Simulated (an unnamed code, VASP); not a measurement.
# BN (BN (10-10), 6 units) in two plane-wave programs

Wanted: the spread between two codes on one cell, functional and k mesh. The cell is taken from a series of runs on this material, whose earlier steps may have relaxed, scaled, displaced or heated it; both programs get it as it stands.

Main program and level: unnamed code; plane waves, with VASP 6.6.1 beside it; PBE.

### 1. The starting structure

The cell holds 24 atoms: 12 B and 12 N. Its edges and angles: a = 2.550 Å, b = 4.220 Å, c = 29.778 Å, α = 90.0°, β = 90.0°, γ = 90.0°. It derives from BN (wurtzite BN). Vacuum lies along c.

Coordinates:

```cif
data_structure
_symmetry_space_group_name_H-M 'P 1'
_symmetry_Int_Tables_number 1
_cell_length_a 2.5500
_cell_length_b 4.2200
_cell_length_c 29.7779
_cell_angle_alpha 90.000
_cell_angle_beta 90.000
_cell_angle_gamma 90.000
_cell_volume 320.44
loop_
_atom_site_label
_atom_site_type_symbol
_atom_site_fract_x
_atom_site_fract_y
_atom_site_fract_z
_atom_site_occupancy
B1 B 0.00000 0.02971 0.30945 1
B2 B 0.50000 0.49354 0.32292 1
B3 B 0.50000 0.00513 0.37700 1
B4 B 0.00000 0.49793 0.40059 1
B5 B 0.00000 0.00095 0.45052 1
B6 B 0.50000 0.49980 0.47524 1
B7 B 0.50000 0.99980 0.52476 1
B8 B 0.00000 0.50095 0.54948 1
B9 B 0.00000 0.99793 0.59941 1
B10 B 0.50000 0.50513 0.62300 1
B11 B 0.50000 0.99354 0.67708 1
B12 B 0.00000 0.52971 0.69055 1
N13 N 0.00000 0.35724 0.30371 1
N14 N 0.50000 0.86786 0.32346 1
N15 N 0.50000 0.37424 0.37655 1
N16 N 0.00000 0.87424 0.40044 1
N17 N 0.00000 0.37470 0.45066 1
N18 N 0.50000 0.87467 0.47504 1
N19 N 0.50000 0.37467 0.52496 1
N20 N 0.00000 0.87470 0.54934 1
N21 N 0.00000 0.37424 0.59956 1
N22 N 0.50000 0.87424 0.62345 1
N23 N 0.50000 0.36786 0.67654 1
N24 N 0.00000 0.85724 0.69629 1
```

### 2. VASP: single point, PBE

With cell and atoms fixed, the geometry can't cause a difference; cores, projectors, grids and the points listed under the comparison can.

Lines of VASP's logs that name or quote its potential files are left out.

INCAR

```
SYSTEM = BN
PREC = Accurate
ENCUT = 520
EDIFF = 1E-06
NELM = 120
ISMEAR = 0
SIGMA = 0.01
LREAL = .FALSE.
ALGO = Normal
GGA = PE
NBANDS = 72
LORBIT = 11
LWAVE = .FALSE.
LCHARG = .FALSE.
ISIF = 2
LDIPOL = .TRUE.
IDIPOL = 3
DIPOL = 0.5 0.5 0.5
LVHAR = .TRUE.
LASPH = .TRUE.
GGA_COMPAT = .FALSE.
EFERMI = MIDGAP
NELMDL = -8
KPAR = 4
```

POSCAR

```
BN
1.0
    2.5500000000      0.0000000000      0.0000000000
    0.0000000000      4.2200000000      0.0000000000
    0.0000000000      0.0000000000     29.7779454915
B N
12 12
Direct
    0.0000000000      0.0297079827      0.3094522822
    0.5000000000      0.4935426184      0.3229174302
    0.5000000000      0.0051291537      0.3770012360
    0.0000000000      0.4979307834      0.4005934757
    0.0000000000      0.0009520549      0.4505163324
    0.5000000000      0.4997982141      0.4752432612
    0.5000000000      0.9997982141      0.5247567388
    0.0000000000      0.5009520549      0.5494836674
    0.0000000000      0.9979307834      0.5994065242
    0.5000000000      0.5051291537      0.6229987639
    0.5000000000      0.9935426184      0.6770825696
    0.0000000000      0.5297079827      0.6905477177
    0.0000000000      0.3572396090      0.3037070300
    0.5000000000      0.8678554308      0.3234609002
    0.5000000000      0.3742405714      0.3765523460
    0.0000000000      0.8742374212      0.4004380622
    0.0000000000      0.3746996248      0.4506607284
    0.5000000000      0.8746665354      0.4750409384
    0.5000000000      0.3746665353      0.5249590615
    0.0000000000      0.8746996248      0.5493392716
    0.0000000000      0.3742374213      0.5995619377
    0.5000000000      0.8742405714      0.6234476539
    0.5000000000      0.3678554308      0.6765390998
    0.0000000000      0.8572396091      0.6962929698
```

KPOINTS

```
Automatic mesh
0
Gamma
10 6 1
0 0 0
```

PAW data sets: B and N (PBE family, release 64).

Started as:

```sh
mpirun -np 4 vasp_std
```

Numbers of over 12 decimals in the logs are rounded to 6 here.

Output:

```text
[banner, memory and clock lines left out]
running    4 mpi-ranks, on    1 nodes
 distrk:  each k-point on    1 cores,    4 groups
 distr:  one band on    1 cores,    1 groups

 POSCAR found type information on POSCAR B N
 POSCAR found :  2 types and      24 ions
|                                                                             |
|               ----> ADVICE to this user running VASP <----                  |
|                                                                             |
|     You have a (more or less) 'large supercell' and for larger cells it     |
|     might be more efficient to use real-space projection operators.         |
|     Therefore, try LREAL= Auto in the INCAR file.                           |
|     Mind: For very accurate calculation, you might also keep the            |
|     reciprocal projection scheme (i.e. LREAL=.FALSE.).                      |
|                                                                             |

 LDA part: xc-table for (Slater+PW92), standard interpolation
 POSCAR, INCAR and KPOINTS ok, starting setup
 FFT: planning ... GRIDC
 FFT: planning ... GRID_SOFT
 FFT: planning ... GRID
 WAVECAR not read
 entering main loop
       N       E                     dE             d eps       ncg     rms          rms(c)
DAV:   1     0.665848953945E+03    0.66585E+03   -0.46167E+04  3512   0.119E+03
DAV:   2    -0.149938750552E+03   -0.81579E+03   -0.76917E+03  4640   0.305E+02
DAV:   3    -0.218112922831E+03   -0.68174E+02   -0.67434E+02  4312   0.886E+01
DAV:   4    -0.219973297012E+03   -0.18604E+01   -0.18557E+01  4712   0.160E+01
DAV:   5    -0.220028989992E+03   -0.55693E-01   -0.55653E-01  4536   0.249E+00
DAV:   6    -0.220031282771E+03   -0.22928E-02   -0.22921E-02  4704   0.519E-01
DAV:   7    -0.220031383669E+03   -0.10090E-03   -0.10088E-03  4536   0.977E-02
DAV:   8    -0.220031388793E+03   -0.51241E-05   -0.51237E-05  4456   0.220E-02    0.240E+01
DAV:   9    -0.207613697230E+03    0.12418E+02   -0.33434E+01  4256   0.201E+01    0.111E+01
DAV:  10    -0.206677266330E+03    0.93643E+00   -0.28151E+00  4304   0.620E+00    0.690E+00
DAV:  11    -0.206382639886E+03    0.29463E+00   -0.66341E-01  4376   0.311E+00    0.106E+00
DAV:  12    -0.206368566177E+03    0.14074E-01   -0.64958E-02  4312   0.117E+00    0.400E-01
DAV:  13    -0.206366434193E+03    0.21320E-02   -0.13640E-02  4304   0.402E-01    0.205E-01
DAV:  14    -0.206364723817E+03    0.17104E-02   -0.19669E-03  4336   0.225E-01    0.880E-02
[...]
DAV:  20    -0.206365603113E+03   -0.11119E-03   -0.70779E-06  3520   0.835E-03    0.320E-03
DAV:  21    -0.206365720541E+03   -0.11743E-03   -0.66362E-06  3216   0.570E-03    0.171E-03
DAV:  22    -0.206365775924E+03   -0.55383E-04   -0.28831E-06  3072   0.346E-03    0.818E-04
DAV:  23    -0.206365796140E+03   -0.20216E-04   -0.70164E-07  3088   0.161E-03    0.572E-04
DAV:  24    -0.206365812111E+03   -0.15971E-04   -0.46277E-07  3072   0.111E-03    0.343E-04
DAV:  25    -0.206365823082E+03   -0.10971E-04   -0.26419E-07  3072   0.917E-04    0.280E-04
DAV:  26    -0.206365826880E+03   -0.37984E-05   -0.37943E-08  2944   0.615E-04    0.123E-04
DAV:  27    -0.206365827879E+03   -0.99904E-06   -0.17487E-08  2880   0.270E-04
   1 F= -.20636583E+03 E0= -.20636583E+03  d E =0.000000E+00
```

From OUTCAR (step 2):

```text
ion  position               nearest neighbor table
   1  0.000  0.030  0.309-  13 1.39  14 1.51  14 1.51
   2  0.500  0.494  0.323-  13 1.51  13 1.51  14 1.58  15 1.67
   3  0.500  0.005  0.377-  16 1.55  16 1.55  15 1.56  14 1.70
   4  0.000  0.498  0.401-  15 1.55  15 1.55  17 1.58  16 1.59
   5  0.000  0.001  0.451-  18 1.56  18 1.56  17 1.58  16 1.58
   6  0.500  0.500  0.475-  17 1.56  17 1.56  19 1.57  18 1.58
   7  0.500  1.000  0.525-  20 1.56  20 1.56  18 1.57  19 1.58
   8  0.000  0.501  0.549-  19 1.56  19 1.56  20 1.58  21 1.58
   9  0.000  0.998  0.599-  22 1.55  22 1.55  20 1.58  21 1.59
  10  0.500  0.505  0.623-  21 1.55  21 1.55  22 1.56  23 1.70
  11  0.500  0.994  0.677-  24 1.51  24 1.51  23 1.58  22 1.67
  12  0.000  0.530  0.691-  24 1.39  23 1.51  23 1.51
  13  0.000  0.357  0.304-   1 1.39   2 1.51   2 1.51
  14  0.500  0.868  0.323-   1 1.51   1 1.51   2 1.58   3 1.70
  15  0.500  0.374  0.377-   4 1.55   4 1.55   3 1.56   2 1.67
  16  0.000  0.874  0.400-   3 1.55   3 1.55   5 1.58   4 1.59
  17  0.000  0.375  0.451-   6 1.56   6 1.56   5 1.58   4 1.58
  18  0.500  0.875  0.475-   5 1.56   5 1.56   7 1.57   6 1.58
  19  0.500  0.375  0.525-   8 1.56   8 1.56   6 1.57   7 1.58
  20  0.000  0.875  0.549-   7 1.56   7 1.56   8 1.58   9 1.58
  21  0.000  0.374  0.600-  10 1.55  10 1.55   8 1.58   9 1.59
  22  0.500  0.874  0.623-   9 1.55   9 1.55  10 1.56  11 1.67
  23  0.500  0.368  0.677-  12 1.51  12 1.51  11 1.58  10 1.70
  24  0.000  0.857  0.696-  12 1.39  11 1.51  11 1.51

  LATTYP: Found a simple orthorhombic cell.
 ALAT       =     2.5500000000
 B/A-ratio  =     1.6549019608
 C/A-ratio  =    11.6776256829

 Subroutine GETGRP returns: Found  4 space group operations
 (whereof  2 operations were pure point group operations)

The static configuration has the point symmetry C_1h.
 The point group associated with its full space group is C_2v.

 Found     24 irreducible k-points:

   k-points           NKPTS =     24   k-points in BZ     NKDIM =     24   number of bands    NBANDS=     72

   dimension x,y,z NGX =    20 NGY =   32 NGZ =  224
   dimension x,y,z NGXF=    40 NGYF=   64 NGZF=  448

   ENCUT  =  520.0 eV  38.22 Ry    6.18 a.u.   4.74  7.85 55.37*2*pi/ulx,y,z

   NELECT =      96.0000    total number of electrons

 k-points in reciprocal lattice and weights: Automatic mesh
   0.00000000  0.00000000  0.00000000       0.017
   0.10000000  0.00000000  0.00000000       0.033
   0.20000000  0.00000000  0.00000000       0.033
   0.30000000  0.00000000  0.00000000       0.033
   0.40000000  0.00000000  0.00000000       0.033
   0.50000000  0.00000000  0.00000000       0.017
   0.00000000  0.16666667  0.00000000       0.033
   0.10000000  0.16666667  0.00000000       0.067
   0.20000000  0.16666667  0.00000000       0.067
[...]
0.40000000  0.50000000  0.00000000       0.033
   0.50000000  0.50000000  0.00000000       0.017

 dipolmoment           0.000000      0.000000      0.000000 electrons x Angstroem

 average (electrostatic) potential at core
       1 -32.2754       2 -31.8057       3 -32.6418       4 -32.1148       5 -32.3677
       6 -32.2797       7 -32.2797       8 -32.3677       9 -32.1148      10 -32.6418
      11 -31.8057      12 -32.2754      13 -67.0306      14 -68.6011      15 -67.8686
      16 -68.3633      17 -68.1393      18 -68.2151      19 -68.2151      20 -68.1393
      21 -68.3633      22 -67.8686      23 -68.6011      24 -67.0306

 E-fermi :   1.5709

 k-point     1 :       0.0000    0.0000    0.0000
  band No.  band energies     occupation
    ...
     44      -0.8493      2.00000
     45      -0.7173      2.00000
     46      -0.5158      2.00000
     47      -0.3817      2.00000
     48      -0.3594      2.00000
     49       5.0071      0.00000
     50       5.0312      0.00000
     51       6.0064      0.00000
     52       6.1027      0.00000
     53       6.2615      0.00000
    ...

 k-point     2 :       0.1000    0.0000    0.0000
  band No.  band energies     occupation
    ...
     44      -1.0867      2.00000
     45      -0.8954      2.00000
     46      -0.8347      2.00000
     47      -0.4971      2.00000
     48      -0.3707      2.00000
     49       5.0899      0.00000
     50       5.0987      0.00000
     51       6.0866      0.00000
     52       6.1173      0.00000
     53       6.5106      0.00000
    ...

 k-point     3 :       0.2000    0.0000    0.0000
  band No.  band energies     occupation
    ...
     44      -1.7260      2.00000
     45      -1.4444      2.00000
     46      -1.0996      2.00000
     47      -0.6455      2.00000
     48      -0.5659      2.00000
     49       4.9980      0.00000
     50       5.0292      0.00000
     51       5.7258      0.00000
     52       5.9862      0.00000
     53       6.6154      0.00000
    ...

  Total        2.1481993      1.8731595      0.0561842      0.0000000      0.0000000      0.0000000
  in kB       10.7408288      9.3656512      0.2809167      0.0000000      0.0000000      0.0000000
  external PRESSURE =       6.7957989 kB  Pullay stress =       0.0000000 kB

  energy-cutoff  :      520.00
  volume of cell :      320.44
      direct lattice vectors                 reciprocal lattice vectors
     2.550000000  0.000000000  0.000000000     0.392156863  0.000000000  0.000000000
     0.000000000  4.220000000  0.000000000     0.000000000  0.236966825  0.000000000
     0.000000000  0.000000000 29.777945491     0.000000000  0.000000000  0.033581900

 POSITION                                       TOTAL-FORCE (eV/Angst)
 -----------------------------------------------------------------------------------
      0.00000      0.12537      9.21485         0.000000     -0.013800     -0.018432
      1.27500      2.08275      9.61582         0.000000      0.021379     -0.001985
      1.27500      0.02165     11.22632         0.000000     -0.008362     -0.016408
      0.00000      2.10127     11.92885         0.000000      0.007850      0.000446
      0.00000      0.00402     13.41545         0.000000      0.000021     -0.003508
      1.27500      2.10915     14.15177         0.000000      0.002393      0.001321
      1.27500      4.21915     15.62618         0.000000      0.002393     -0.001321
      0.00000      2.11402     16.36249         0.000000      0.000021      0.003508
      0.00000      4.21127     17.84909         0.000000      0.007850     -0.000446
      1.27500      2.13165     18.55162         0.000000     -0.008362      0.016408
      1.27500      4.19275     20.16213         0.000000      0.021379      0.001985
      0.00000      2.23537     20.56309         0.000000     -0.013800      0.018432
      0.00000      1.50755      9.04377         0.000000      0.001544     -0.001474
      1.27500      3.66235      9.63200         0.000000     -0.007775      0.011015
      1.27500      1.57930     11.21296         0.000000      0.005423     -0.009264
      0.00000      3.68928     11.92422         0.000000     -0.005113      0.005092
      0.00000      1.58123     13.41975         0.000000     -0.001230     -0.001469
      1.27500      3.69109     14.14574         0.000000     -0.002331      0.001690
      1.27500      1.58109     15.63220         0.000000     -0.002331     -0.001690
      0.00000      3.69123     16.35819         0.000000     -0.001230      0.001469
      0.00000      1.57928     17.85372         0.000000     -0.005113     -0.005092
      1.27500      3.68930     18.56499         0.000000      0.005423      0.009264
      1.27500      1.55235     20.14594         0.000000     -0.007775     -0.011015
      0.00000      3.61755     20.73417         0.000000      0.001544      0.001474
 -----------------------------------------------------------------------------------
    total drift:                                0.000000     -0.000927      0.000029

  FREE ENERGIE OF THE ION-ELECTRON SYSTEM (eV)
  ---------------------------------------------------
  free  energy   TOTEN  =      -206.3658278790 eV

  energy  without entropy=     -206.3658278790  energy(sigma->0) =     -206.36582788

 vacuum level on the upper side and lower side of the slab         6.097         6.097

 total charge
# of ion       s       p       d       tot
------------------------------------------
    1        0.738   1.401   0.000   2.139
    2        0.677   1.337   0.000   2.014
    3        0.671   1.309   0.000   1.979
    4        0.676   1.352   0.000   2.028
    5        0.673   1.342   0.000   2.015
    6        0.675   1.348   0.000   2.023
    7        0.675   1.348   0.000   2.023
    8        0.673   1.342   0.000   2.015
    9        0.676   1.352   0.000   2.028
   10        0.671   1.309   0.000   1.979
   11        0.677   1.337   0.000   2.014
   12        0.738   1.401   0.000   2.139
   13        1.229   2.766   0.000   3.995
   14        1.218   2.736   0.000   3.954
   15        1.217   2.739   0.000   3.956
   16        1.215   2.750   0.000   3.964
   17        1.215   2.755   0.000   3.970
   18        1.214   2.755   0.000   3.969
   19        1.214   2.755   0.000   3.969
   20        1.215   2.755   0.000   3.970
   21        1.215   2.750   0.000   3.964
   22        1.217   2.739   0.000   3.956
   23        1.218   2.736   0.000   3.954
   24        1.229   2.766   0.000   3.995
--------------------------------------------------
tot         22.835  49.178   0.000  72.013

[... 3 further parts left out ...]
```

(Continued in part 2 of 2.)

[Lines on the potential files, build, host, timing and source positions are cut from VASP's logs without a mark.]

[Logs are printed without paths, hosts, clocks, repeated set-up lines and the standing remarks that a program may print on its own settings, such as how far it seeks lower states.]

[Hosts, paths, dates, database ids (printed as entryN), source tags and the programs' standing remarks are cut or masked in the printed files.]

[VASP runs that did not converge can be left out without a line of their own.]
